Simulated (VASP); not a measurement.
# CaSi5P4O21 in VASP: single point with PBE

Aim: the single point of CaSi5P4O21 with PBE.

All numbers are computed with VASP 6.6.1; they aren't measurements. Logs are shortened: lines on timing, memory, paths and dates and some standing lists are left out, and cuts for length are marked.

## (1) The cell of the first run

The cell holds a disordered packing, 31 atoms: a = 7.787 Å, b = 7.320 Å, c = 7.324 Å, α = 88.92°, β = 85.99°, γ = 91.38°.

## (2) Single point, PBE

File INCAR:

```
  PREC = Accurate
  ENCUT = 520
  EDIFF = 1E-7
  ISMEAR = -1
  SIGMA = 0.05
  LREAL = Auto
  LASPH = True
  NELM = 60
  ALGO = Normal
  ISIF = 2
  LWAVE = False
  LCHARG = False
  GGA = PE
  NBANDS = 109
  ISYM = 0
```

File KPOINTS:

```
regular mesh
0
Gamma
  2 2 2
```

File POSCAR:

```
CaSi5P4O21
1.0
    7.7824091344     -0.0924014071      0.2647067591
   -0.0924014071      7.3190273331      0.0707266153
    0.2647067591      0.0707266153      7.3186844153
P Si Ca O
4 5 1 21
Direct
    0.4288433559      0.5501900560      0.1200796428
    0.1861051837      0.9929866845      0.4045817191
    0.5585493102      0.6958664694      0.7552400240
    0.4049400327      0.2023570385      0.8933914409
    0.9757791921      0.3266031936      0.5518354067
    0.8029718487      0.4676700812      0.1977438832
    0.1694470960      0.6846686207      0.6978232533
    0.9985057307      0.8311295700      0.0706266458
    0.7974646221      0.1696323255      0.9193105467
    0.5977588242      0.1226800768      0.4978059946
    0.6813688655      0.5459807475      0.7248603700
    0.4287771368      0.2558548839      0.6933866568
    0.5894409601      0.1591876389      0.9696833778
    0.6133454654      0.8867676002      0.6903105156
    0.3555733933      0.3903121798      0.0038978146
    0.8781990331      0.6727667087      0.1821479853
    0.8531634482      0.2036167305      0.7008002385
    0.8747296543      0.3385663511      0.0336791132
    0.0789854954      0.9365225755      0.2433901090
    0.2709736200      0.0629735344      0.9511000679
    0.3755968931      0.0032318041      0.3629449332
    0.8423258916      0.3632273922      0.3910424773
    0.2966702784      0.6145868193      0.2552246749
    0.5057806757      0.7056787722      0.9798532301
    0.1183927632      0.1864898228      0.4605125773
    0.5899316498      0.4670957588      0.2141791566
    0.1208396425      0.8614979681      0.5688062724
    0.3746532350      0.6506254986      0.6782760096
    0.0694214034      0.5035427458      0.6280424422
    0.1055683500      0.7263209930      0.9081052699
    0.8718929487      0.9784613584      0.9875851506
```

Potentials or basis: VASP PAW PBE potentials, release 64 (P, Si, Ca_sv, O).

Launch:

```bash
cat potpaw_PBE.64/P/POTCAR potpaw_PBE.64/Si/POTCAR potpaw_PBE.64/Ca_sv/POTCAR potpaw_PBE.64/O/POTCAR > POTCAR
mpirun -np 1 vasp_std > vasp.out
```

OUTCAR:

```text
PREC = Accurate
   ENCUT = 520
   EDIFF = 1E-7
   ISMEAR = -1
   LREAL = Auto
   LASPH = True
   NELM = 60
   ISIF = 2
   GGA = PE
   ISYM = 0

 ion  position               nearest neighbor table
   1  0.429  0.550  0.120-  23 1.47  15 1.58  24 1.60  26 1.60
   2  0.186  0.993  0.405-  21 1.49  19 1.55  27 1.57  25 1.57
   3  0.559  0.696  0.755-  11 1.48  14 1.51  28 1.60  24 1.67
   4  0.405  0.202  0.893-  20 1.48  12 1.51  13 1.61  15 1.65
   5  0.976  0.327  0.552-  29 1.60  17 1.64  25 1.65  22 1.65   9 3.13
   6  0.803  0.468  0.198-  16 1.60  18 1.62  22 1.65  26 1.65   9 3.02   8 3.13
   7  0.169  0.685  0.698-  28 1.62  30 1.62  29 1.63  27 1.66
   8  0.999  0.831  0.071-  31 1.62  30 1.62  16 1.64  19 1.65   6 3.13
   9  0.797  0.170  0.919-  31 1.61  18 1.63  13 1.64  17 1.64   6 3.02   5 3.13
  10  0.598  0.123  0.498-  12 2.14  14 2.22  21 2.22
  11  0.681  0.546  0.725-   3 1.48
  12  0.429  0.256  0.693-   4 1.51  10 2.14
  13  0.589  0.159  0.970-   4 1.61   9 1.64
  14  0.613  0.887  0.690-   3 1.51  10 2.22
  15  0.356  0.390  0.004-   1 1.58   4 1.65
  16  0.878  0.673  0.182-   6 1.60   8 1.64
  17  0.853  0.204  0.701-   5 1.64   9 1.64
  18  0.875  0.339  0.034-   6 1.62   9 1.63
  19  0.079  0.937  0.243-   2 1.55   8 1.65
  20  0.271  0.063  0.951-   4 1.48
  21  0.376  0.003  0.363-   2 1.49  10 2.22
  22  0.842  0.363  0.391-   5 1.65   6 1.65
  23  0.297  0.615  0.255-   1 1.47
  24  0.506  0.706  0.980-   1 1.60   3 1.67
  25  0.118  0.186  0.461-   2 1.57   5 1.65
  26  0.590  0.467  0.214-   1 1.60   6 1.65
  27  0.121  0.861  0.569-   2 1.57   7 1.66
  28  0.375  0.651  0.678-   3 1.60   7 1.62
  29  0.069  0.504  0.628-   5 1.60   7 1.63
  30  0.106  0.726  0.908-   8 1.62   7 1.62
  31  0.872  0.978  0.988-   9 1.61   8 1.62

IMPORTANT INFORMATION: All symmetrisations will be switched off!
NOSYMM: (Re-)initialisation of all symmetry stuff for point group C_1.

----------------------------------------------------------------------------------------

                                     Primitive cell

  volume of cell :     416.2521

  direct lattice vectors                    reciprocal lattice vectors
     7.782409134 -0.092401407  0.264706759     0.128673584  0.001669610 -0.004670082
    -0.092401407  7.319027333  0.070726615     0.001669610  0.136664602 -0.001381093
     0.264706759  0.070726615  7.318684415    -0.004670082 -0.001381093  0.136818836

  length of vectors
     7.787457841  7.319952280  7.323811405     0.128769129  0.136681778  0.136905482

  position of ions in fractional coordinates (direct lattice)
     0.428843356  0.550190056  0.120079643
     0.186105184  0.992986685  0.404581719
     0.558549310  0.695866469  0.755240024
     0.404940033  0.202357038  0.893391441
     0.975779192  0.326603194  0.551835407
     0.802971849  0.467670081  0.197743883
[... 23 lines left out ...]
     0.105568350  0.726320993  0.908105270
     0.871892949  0.978461358  0.987585151

  ion indices of the primitive-cell ions
   primitive index   ion index
                 1           1
                 2           2
                 3           3
                 4           4
                 5           5
                 6           6
[... 23 lines left out ...]
                30          30
                31          31

----------------------------------------------------------------------------------------

 KPOINTS: regular mesh

Automatic generation of k-mesh.
 Grid dimensions read from file:
 generate k-points for:    2    2    2

 Generating k-lattice:

  Cartesian coordinates                     Fractional coordinates (reciprocal lattice)
     0.064336792  0.000834805 -0.002335041     0.500000000  0.000000000  0.000000000
     0.000834805  0.068332301 -0.000690546     0.000000000  0.500000000  0.000000000
    -0.002335041 -0.000690546  0.068409418    -0.000000000  0.000000000  0.500000000

  Length of vectors
     0.064384564  0.068340889  0.068452741

  Shift w.r.t. Gamma in fractional coordinates (k-lattice)
     0.000000000  0.000000000  0.000000000

 Subroutine IBZKPT returns following result:
 ===========================================

 Found      8 irreducible k-points:

 Following reciprocal coordinates:
            Coordinates               Weight
  0.000000  0.000000  0.000000      1.000000
  0.500000 -0.000000  0.000000      1.000000
 -0.000000  0.500000  0.000000      1.000000
  0.500000  0.500000  0.000000      1.000000
  0.000000  0.000000  0.500000      1.000000
  0.500000 -0.000000  0.500000      1.000000
  0.000000  0.500000  0.500000      1.000000
  0.500000  0.500000  0.500000      1.000000
   k-points           NKPTS =      8   k-points in BZ     NKDIM =      8   number of bands    NBANDS=    109
   number of dos      NEDOS =    301   number of ions     NIONS =     31
   total plane-waves  NPLWV = 174960
   dimension x,y,z NGX =    60 NGY =   54 NGZ =   54
   dimension x,y,z NGXF=   120 NGYF=  108 NGZF=  108
   ions per type =               4   5   1  21
   NGX,Y,Z   is equivalent  to a cutoff of  12.81, 12.26, 12.26 a.u.
   NGXF,Y,Z  is equivalent  to a cutoff of  25.62, 24.53, 24.52 a.u.
 SYSTEM =  unknown system
   PREC   = accura    normal or accurate (medium, high low for compatibility)
   ISTART =      0    job   : 0-new  1-cont  2-samecut
   ICHARG =      2    charge: 1-file 2-atom 10-const
   ISPIN  =      1    spin polarized calculation?
   LNONCOLLINEAR =      F non collinear calculations
   LSORBIT =      F    spin-orbit coupling
   LASPH  =      T    aspherical Exc in radial PAW
   ENCUT  =  520.0 eV  38.22 Ry    6.18 a.u.  14.48 13.61 13.62*2*pi/ulx,y,z
   NELM   =     60;   NELMIN=  2; NELMDL= -5     # of ELM steps
   EDIFF  = 0.1E-06   stopping-criterion for ELM
   LREAL  =      T    real-space projection
   EDIFFG = 0.1E-05   stopping-criterion for IOM
   NSW    =      0    number of steps for IOM
   IBRION =     -1    ionic relax: 0-MD 1-quasi-New 2-CG
   NFREE  =      0    steps in history (QN), initial steepest desc. (CG)
   ISIF   =      2    stress and relaxation
   ISYM   =      0    0-nonsym 1-usesym 2-fastsym
   POTIM  = 0.5000    time-step for ionic-motion
   TEBEG  =    0.0;   TEEND  =   0.0 temperature during run
   PSTRESS=    0.0 pullay stress
   NELECT =     176.0000    total number of electrons
   NUPDOWN=      -1.0000    fix difference up-down
   EMIN   =  10.00;   EMAX   =-10.00  energy-range for DOS
   EFERMI =   0.00;   METHOD = LEGACY
   ISMEAR =    -1;   SIGMA  =   0.05  broadening in eV -4-tet -1-fermi 0-gaus
   EFERMI_NEDOS =   21; number of points for ismear=-14 and -15
   IALGO  =     38    algorithm
   IMIX   =      4    mixing-type and parameters
     AMIX     =   0.40;   BMIX     =  1.00
     AMIX_MAG =   1.60;   BMIX_MAG =  1.00
  volume/ion in A,a.u.               =      13.43        90.61
  Fermi-wavevector in a.u.,A,eV,Ry     =   1.228741  2.321983 20.542126  1.509804
  Thomas-Fermi vector in A             =   2.363655
   LORBIT       =      0    0 simple, 1 ext, 2 COOP (PROOUT), +10 PAW based schemes
   GGA     = PE    functional components
   LHFCALC =     F    Hartree Fock is set to
   AEXX    =    0.0000 exact exchange contribution
   IVDW    =     0    specifies the selected vdW correction
   LEPSILON=     F    determine dielectric tensor
   LRPA    =     F    only Hartree local field effects (RPA)
 non-spin polarized calculation
  energy-cutoff  :      520.00
  volume of cell :      416.25
 maximum number of plane-waves:     11241
 NGX is ok and might be reduce to    60
   NGX = 29   NGY = 27   NGZ = 27

 number of electron     175.9999998 magnetization

 Free energy of the ion-electron system (eV)
  ---------------------------------------------------
  ext. energy  EPLUGINS =         0.00000000
  ---------------------------------------------------
  free energy    TOTEN  =      -231.11827899 eV

  energy without entropy =     -231.11827899  energy(sigma->0) =     -231.11827899

 E-fermi :   3.0010     XC(G=0):  -8.9599

 val. band max:        1.6781675103   @ k =   0.5000  -0.0000   0.5000
 cond. band min:       5.9153581144   @ k =   0.0000   0.0000   0.0000
 fundamental gap:      4.2371906040
 Fermi energy:         3.0010482046

 k-point     1 :       0.0000    0.0000    0.0000
  band No.  band energies     occupation
      1     -36.9335      2.00000
      2     -20.1827      2.00000
      3     -20.0559      2.00000
      4     -19.1182      2.00000
      5     -18.9715      2.00000
      6     -18.8387      2.00000
[... 92 lines left out ...]
     99       9.1141      0.00000
    100       9.1821      0.00000

 k-point     2 :       0.5000   -0.0000    0.0000
  band No.  band energies     occupation
      1     -36.9335      2.00000
      2     -20.1499      2.00000
      3     -20.1001      2.00000
      4     -19.1080      2.00000
      5     -18.9506      2.00000
      6     -18.8110      2.00000
[... 92 lines left out ...]
     99       9.0972      0.00000
    100       9.1157      0.00000

 k-point     3 :      -0.0000    0.5000    0.0000
  band No.  band energies     occupation
      1     -36.9335      2.00000
      2     -20.1196      2.00000
      3     -20.0914      2.00000
      4     -19.1628      2.00000
      5     -19.0239      2.00000
      6     -18.8281      2.00000
[... 92 lines left out ...]
     99       9.0301      0.00000
    100       9.3100      0.00000

 k-point     4 :       0.5000    0.5000    0.0000
  band No.  band energies     occupation
      1     -36.9334      2.00000
      2     -20.1326      2.00000
      3     -20.0783      2.00000
      4     -19.2018      2.00000
      5     -19.0263      2.00000
      6     -18.7070      2.00000
[... 92 lines left out ...]
     99       9.1189      0.00000
    100       9.1592      0.00000

 k-point     5 :       0.0000    0.0000    0.5000
  band No.  band energies     occupation
      1     -36.9334      2.00000
      2     -20.1214      2.00000
      3     -20.1043      2.00000
      4     -19.0959      2.00000
      5     -18.9789      2.00000
      6     -18.7950      2.00000
[... 92 lines left out ...]
     99       9.0183      0.00000
    100       9.1596      0.00000

 k-point     6 :       0.5000   -0.0000    0.5000
  band No.  band energies     occupation
      1     -36.9334      2.00000
      2     -20.1319      2.00000
      3     -20.0959      2.00000
      4     -19.1166      2.00000
      5     -18.9470      2.00000
      6     -18.8098      2.00000
[... 92 lines left out ...]
     99       8.8822      0.00000
    100       9.0576      0.00000

 k-point     7 :       0.0000    0.5000    0.5000
  band No.  band energies     occupation
      1     -36.9334      2.00000
      2     -20.1025      2.00000
      3     -20.0836      2.00000
      4     -19.1912      2.00000
      5     -19.0499      2.00000
      6     -18.6553      2.00000
[... 92 lines left out ...]
     99       9.0849      0.00000
    100       9.2354      0.00000

 k-point     8 :       0.5000    0.5000    0.5000
  band No.  band energies     occupation
      1     -36.9334      2.00000
      2     -20.1058      2.00000
      3     -20.0856      2.00000
      4     -19.1845      2.00000
      5     -18.9811      2.00000
      6     -18.7979      2.00000
[... 92 lines left out ...]
     99       8.9731      0.00000
    100       9.2113      0.00000
 [bands above 100 left out]

------------------------ aborting loop because EDIFF is reached ----------------------------------------

  FORCE on cell =-STRESS in cart. coord.  units (eV):
  Direction    XX          YY          ZZ          XY          YZ          ZX
  --------------------------------------------------------------------------------------
  -------------------------------------------------------------------------------------
  Total       -0.4883437     -0.8669964     -0.6878055     -0.0777930     -0.0133895     -0.0000827
  in kB       -1.8796617     -3.3371169     -2.6474014     -0.2994297     -0.0515370     -0.0003182
  external PRESSURE =      -2.6213933 kB  Pullay stress =       0.0000000 kB

 VOLUME and BASIS-vectors are now :
 -----------------------------------------------------------------------------
  energy-cutoff  :      520.00
  volume of cell :      416.25
      direct lattice vectors                 reciprocal lattice vectors
     7.782409134 -0.092401407  0.264706759     0.128673584  0.001669610 -0.004670082
    -0.092401407  7.319027333  0.070726615     0.001669610  0.136664602 -0.001381093
     0.264706759  0.070726615  7.318684415    -0.004670082 -0.001381093  0.136818836

 POSITION                                       TOTAL-FORCE (eV/Angst)
 -----------------------------------------------------------------------------------
      3.31838      3.99572      1.03126        -0.032911     -0.020624      0.047763
      1.46369      7.27912      3.08050        -0.065750      0.051297     -0.044722
      4.48248      5.09487      5.72443        -0.017035      0.004430     -0.053651
      3.36920      1.50683      6.65995        -0.044859     -0.008855      0.005570
      7.70981      2.33928      4.32010         0.020992     -0.004729     -0.010669
      6.25819      3.36268      1.69285         0.029705      0.021611      0.070433
[... 23 lines left out ...]
      0.99484      5.37044      6.72545        -0.007443     -0.003718      0.002249
      6.95644      7.15067      7.52782        -0.007487      0.015470     -0.003913
 -----------------------------------------------------------------------------------
    total drift:                                0.009033      0.020412     -0.008613

  FREE ENERGIE OF THE ION-ELECTRON SYSTEM (eV)
  ---------------------------------------------------
  free  energy   TOTEN  =      -231.1182789896 eV

  energy  without entropy=     -231.1182789896  energy(sigma->0) =     -231.11827899
```

It took 15 min on 1 thread of Intel Xeon Platinum 8375C at 2.90GHz (Ice Lake), shared host; peak memory 0.54 GiB.

What came out:

```
Free energy            : -231.1183 eV
Pressure               : -0.3 GPa
Largest force          : 0.162 eV/Å
Band gap on the k mesh : 4.24 eV (least direct gap 4.25 eV)
```

Forces in eV/Å, atoms in the order of the input:
```
P   -0.033 -0.021  0.048
P   -0.066  0.051 -0.045
P   -0.017  0.004 -0.054
P   -0.045 -0.009  0.006
Si   0.021 -0.005 -0.011
Si   0.030  0.022  0.070
Si  -0.050 -0.033 -0.017
Si   0.017  0.058  0.031
Si   0.039 -0.075 -0.031
Ca   0.061  0.033 -0.078
O   -0.055  0.043  0.018
O   -0.025  0.001  0.111
O   -0.125  0.045 -0.029
O   -0.027 -0.120  0.066
O    0.076 -0.001  0.006
O   -0.005 -0.005 -0.017
O    0.003  0.011  0.028
O    0.004  0.003 -0.014
O    0.072  0.022  0.104
O    0.054  0.041  0.006
O   -0.104 -0.011 -0.001
O   -0.002  0.014 -0.009
O    0.056 -0.029 -0.037
O   -0.005 -0.070 -0.032
O    0.030 -0.123 -0.030
O   -0.084  0.043 -0.071
O    0.049  0.046 -0.085
O    0.145  0.034  0.063
O    0.001  0.017  0.005
O   -0.007 -0.004  0.002
O   -0.007  0.015 -0.004
```

Caveat: the k points lie up to 0.43 Å⁻¹ apart.
